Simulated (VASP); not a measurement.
Level of theory: SCAN meta-GGA, VASP's PBE PAW potentials (set 64) (plane waves; VASP).

A VASP calculation is set up with these files.

**POSCAR**
```
SnS
1.0
  0.0000000000   2.9000000000   2.9000000000
  2.9000000000   0.0000000000   2.9000000000
  2.9000000000   2.9000000000   0.0000000000
S Sn
1 1
Cartesian
  0.0000000000   0.0000000000   0.0000000000
  2.9000000000   2.9000000000   2.9000000000
```

### INCAR
```
# general
SYSTEM  = SnS
PREC    = Accurate
ENCUT   = 400   # plane-wave cut-off (eV)
LREAL   = .FALSE.
LASPH   = .TRUE.   # aspherical one-centre terms

# electronic loop
EDIFF   = 1E-6   # SCF stop (eV)
NELM    = 100
ALGO    = Normal
LMAXMIX = 4   # l cut-off of mixed one-centre charges
LMIXTAU = .TRUE.

# smearing
ISMEAR  = 0   # Gaussian
SIGMA   = 0.05

# functional
METAGGA = SCAN

# ions
IBRION  = 2   # conjugate gradients
NSW     = 60   # most ionic steps
ISIF    = 3   # ions, shape and volume
EDIFFG  = -0.01   # ionic stop

# output
LWAVE   = .FALSE.
LCHARG  = .FALSE.
```

KPOINTS:
```
Automatic mesh
0
Gamma
7 7 7
0 0 0
```

POTCAR, in this order: S Sn_d (PBE.64 set). Program: vasp_std.

The resulting files:

OUTCAR:
```
 ion  position               nearest neighbor table
   1  0.000  0.000  0.000-   2 2.90   2 2.90   2 2.90   2 2.90   2 2.90   2 2.90
   2  0.500  0.500  0.500-   1 2.90   1 2.90   1 2.90   1 2.90   1 2.90   1 2.90
  LATTYP: Found a face centered cubic cell.
 ALAT       =     5.8000000000
 Subroutine PRICEL returns:
 Original cell was already a primitive cell.
 Subroutine GETGRP returns: Found 48 space group operations
The static configuration has the point symmetry O_h .
The dynamic configuration has the point symmetry O_h .
 Subroutine INISYM returns: Found 48 space group operations
 Subroutine IBZKPT returns following result:
 Found     20 irreducible k-points:

 Following reciprocal coordinates:
            Coordinates               Weight
  0.000000  0.000000  0.000000      1.000000
  0.142857  0.000000  0.000000      8.000000
  0.285714  0.000000  0.000000      8.000000
  0.428571  0.000000  0.000000      8.000000
  0.142857  0.142857  0.000000      6.000000
  0.285714  0.142857  0.000000     24.000000
  0.428571  0.142857  0.000000     24.000000
 -0.428571  0.142857  0.000000     24.000000
 -0.285714  0.142857  0.000000     24.000000
...
```

OSZICAR:
```
       N       E                     dE             d eps       ncg     rms          rms(c)
DAV:   1     0.755420196558E+02    0.75542E+02   -0.92295E+03   578   0.163E+03
DAV:   2    -0.393824709035E+02   -0.11492E+03   -0.11184E+03   620   0.361E+02
DAV:   3    -0.495992201958E+02   -0.10217E+02   -0.10180E+02   716   0.975E+01
DAV:   4    -0.498386821800E+02   -0.23946E+00   -0.23940E+00   608   0.169E+01
DAV:   5    -0.498455241846E+02   -0.68420E-02   -0.68419E-02   728   0.284E+00    0.591E+00
DAV:   6    -0.457591505969E+02    0.40864E+01   -0.18031E+00   680   0.202E+01    0.438E+00
DAV:   7    -0.461564823279E+02   -0.39733E+00   -0.54971E-01   578   0.785E+00    0.237E+00
DAV:   8    -0.462775517847E+02   -0.12107E+00   -0.30085E-01   566   0.505E+00    0.539E-01
DAV:   9    -0.461653783749E+02    0.11217E+00   -0.10849E-01   560   0.384E+00    0.270E-01
DAV:  10    -0.462029909168E+02   -0.37613E-01   -0.44086E-02   578   0.216E+00    0.141E-01
DAV:  11    -0.462115607625E+02   -0.85698E-02   -0.96588E-03   602   0.109E+00    0.884E-02
DAV:  12    -0.461924176230E+02    0.19143E-01   -0.54136E-02   560   0.257E+00    0.136E-01
DAV:  13    -0.462122413874E+02   -0.19824E-01   -0.30203E-02   560   0.177E+00    0.428E-02
DAV:  14    -0.462118127680E+02    0.42862E-03   -0.45268E-03   584   0.861E-01    0.510E-02
DAV:  15    -0.462125153516E+02   -0.70258E-03   -0.91443E-04   566   0.359E-01    0.168E-02
DAV:  16    -0.462124836033E+02    0.31748E-04   -0.74718E-05   680   0.783E-02    0.136E-02
DAV:  17    -0.462124664677E+02    0.17136E-04   -0.38117E-05   590   0.794E-02    0.772E-03
DAV:  18    -0.462124413192E+02    0.25148E-04   -0.10995E-05   584   0.403E-02    0.503E-03
DAV:  19    -0.462124388052E+02    0.25140E-05   -0.28559E-07   418   0.639E-03    0.493E-03
DAV:  20    -0.462124334130E+02    0.53922E-05   -0.71309E-07   322   0.967E-03    0.287E-03
DAV:  21    -0.462124321994E+02    0.12136E-05   -0.57319E-07   310   0.780E-03    0.142E-03
DAV:  22    -0.462124335699E+02   -0.13705E-05   -0.13143E-07   316   0.340E-03    0.116E-03
DAV:  23    -0.462124352055E+02   -0.16356E-05   -0.30294E-08   304   0.195E-03    0.682E-04
DAV:  24    -0.462124379931E+02   -0.27875E-05   -0.18307E-07   316   0.463E-03    0.577E-04
DAV:  25    -0.462124389577E+02   -0.96460E-06   -0.37840E-08   304   0.192E-03
   1 F= -.46212439E+02 E0= -.46212439E+02  d E =-.462124E+02
       N       E                     dE             d eps       ncg     rms          rms(c)
DAV:   1    -0.462160291078E+02   -0.35911E-02   -0.84902E-02   692   0.499E+00    0.370E-01
DAV:   2    -0.462128188170E+02    0.32103E-02   -0.64251E-03   680   0.121E+00    0.157E-01
DAV:   3    -0.462121737695E+02    0.64505E-03   -0.19141E-03   700   0.773E-01    0.347E-02
DAV:   4    -0.462122148891E+02   -0.41120E-04   -0.19447E-04   560   0.169E-01    0.249E-02
DAV:   5    -0.462123369805E+02   -0.12209E-03   -0.72664E-05   572   0.905E-02    0.127E-02
DAV:   6    -0.462123376448E+02   -0.66432E-06   -0.13526E-04   560   0.109E-01    0.961E-03
DAV:   7    -0.462124299538E+02   -0.92309E-04   -0.14025E-04   572   0.112E-01    0.364E-03
DAV:   8    -0.462124112504E+02    0.18703E-04   -0.41453E-05   560   0.595E-02    0.243E-03
DAV:   9    -0.462124343744E+02   -0.23124E-04   -0.36550E-06   584   0.170E-02    0.645E-04
DAV:  10    -0.462124255328E+02    0.88416E-05   -0.51004E-07   310   0.780E-03    0.495E-04
DAV:  11    -0.462124276744E+02   -0.21416E-05   -0.68953E-08   298   0.309E-03    0.177E-04
DAV:  12    -0.462124297081E+02   -0.20337E-05   -0.23938E-08   298   0.181E-03    0.657E-05
DAV:  13    -0.462124293908E+02    0.31733E-06   -0.96449E-09   298   0.104E-03
   2 F= -.46212429E+02 E0= -.46212429E+02  d E =0.956687E-05
       N       E                     dE             d eps       ncg     rms          rms(c)
DAV:   1    -0.462137939929E+02   -0.13643E-02   -0.33056E-02   692   0.308E+00    0.232E-01
DAV:   2    -0.462128607369E+02    0.93326E-03   -0.25221E-03   680   0.763E-01    0.985E-02
DAV:   3    -0.462126235060E+02    0.23723E-03   -0.74746E-04   706   0.485E-01    0.220E-02
DAV:   4    -0.462126050806E+02    0.18425E-04   -0.73094E-05   560   0.104E-01    0.160E-02
DAV:   5    -0.462125318403E+02    0.73240E-04   -0.28905E-05   572   0.572E-02    0.796E-03
DAV:   6    -0.462125162807E+02    0.15560E-04   -0.55530E-05   566   0.703E-02    0.607E-03
DAV:   7    -0.462124727941E+02    0.43487E-04   -0.55261E-05   572   0.702E-02    0.232E-03
DAV:   8    -0.462124947274E+02   -0.21933E-04   -0.15460E-05   572   0.363E-02    0.148E-03
DAV:   9    -0.462124806312E+02    0.14096E-04   -0.15143E-06   420   0.112E-02    0.442E-04
DAV:  10    -0.462124868894E+02   -0.62582E-05   -0.24974E-07   292   0.537E-03    0.432E-04
DAV:  11    -0.462124858593E+02    0.10302E-05   -0.34405E-08   298   0.196E-03    0.206E-04
DAV:  12    -0.462124842508E+02    0.16084E-05   -0.15351E-08   286   0.138E-03    0.755E-05
DAV:  13    -0.462124846821E+02   -0.43133E-06   -0.61317E-09   298   0.815E-04
   3 F= -.46212485E+02 E0= -.46212485E+02  d E =-.457245E-04
       N       E                     dE             d eps       ncg     rms          rms(c)
DAV:   1    -0.462129639350E+02   -0.47968E-03   -0.10962E-02   692   0.179E+00    0.133E-01
DAV:   2    -0.462124711326E+02    0.49280E-03   -0.83258E-04   686   0.437E-01    0.565E-02
DAV:   3    -0.462123859577E+02    0.85175E-04   -0.24723E-04   706   0.278E-01    0.126E-02
DAV:   4    -0.462123985675E+02   -0.12610E-04   -0.24566E-05   572   0.601E-02    0.905E-03
DAV:   5    -0.462124417820E+02   -0.43215E-04   -0.93879E-06   572   0.326E-02    0.456E-03
DAV:   6    -0.462124452128E+02   -0.34307E-05   -0.17804E-05   572   0.397E-02    0.346E-03
DAV:   7    -0.462124753919E+02   -0.30179E-04   -0.18182E-05   572   0.402E-02    0.132E-03
DAV:   8    -0.462124663198E+02    0.90721E-05   -0.52362E-06   572   0.211E-02    0.855E-04
DAV:   9    -0.462124744257E+02   -0.81059E-05   -0.45720E-07   298   0.616E-03    0.257E-04
DAV:  10    -0.462124706329E+02    0.37927E-05   -0.87874E-08   298   0.314E-03    0.288E-04
DAV:  11    -0.462124712707E+02   -0.63776E-06   -0.11255E-08   298   0.113E-03
   4 F= -.46212471E+02 E0= -.46212471E+02  d E =-.323130E-04
```

OUTCAR:
```
------------------------ aborting loop because EDIFF is reached ----------------------------------------
  FORCE on cell =-STRESS in cart. coord.  units (eV):
  Direction    XX          YY          ZZ          XY          YZ          ZX
  --------------------------------------------------------------------------------------
  Total       -0.0000864     -0.0000864     -0.0000864      0.0000000     -0.0000000      0.0000000
  in kB       -0.0028274     -0.0028274     -0.0028274      0.0000000     -0.0000000      0.0000000
  external PRESSURE =      -0.0028274 kB  Pullay stress =       0.0000000 kB
  volume of cell :       48.95
      direct lattice vectors                 reciprocal lattice vectors
    -0.000000000  2.903335442  2.903335442    -0.172215719  0.172215719  0.172215719
     2.903335442 -0.000000000  2.903335442     0.172215719 -0.172215719  0.172215719
     2.903335442  2.903335442  0.000000000     0.172215719  0.172215719 -0.172215719
 POSITION                                       TOTAL-FORCE (eV/Angst)
 -----------------------------------------------------------------------------------
     -0.00000      2.90334      2.90334         0.000000      0.000000      0.000000
      2.90334      2.90334      2.90334        -0.000000     -0.000000     -0.000000
 -----------------------------------------------------------------------------------
    total drift:                                0.000000      0.000000      0.000000
  FREE ENERGIE OF THE ION-ELECTRON SYSTEM (eV)
  ---------------------------------------------------
  free  energy   TOTEN  =       -46.2124712707 eV

  energy  without entropy=      -46.2124712707  energy(sigma->0) =      -46.21247127

 reached required accuracy - stopping structural energy minimisation
```
(Selected blocks of OUTCAR.)

### CONTCAR
```
SnS
   1.00000000000000
    -0.0000000000000000    2.9033354424492521    2.9033354424492521
     2.9033354424492521   -0.0000000000000000    2.9033354424492521
     2.9033354424492521    2.9033354424492521    0.0000000000000000
  S               Sn
     1     1
Direct
     1.0000000000000000    0.0000000000000000    0.0000000000000000
     0.5000000000000000    0.5000000000000000    0.5000000000000000
```

The structure comes from a measured SnS entry (Fm-3m) of the Crystallography Open Database, whose conditions weren't checked. This run relaxes it. Symmetry was kept, so distortions that lower it aren't found.
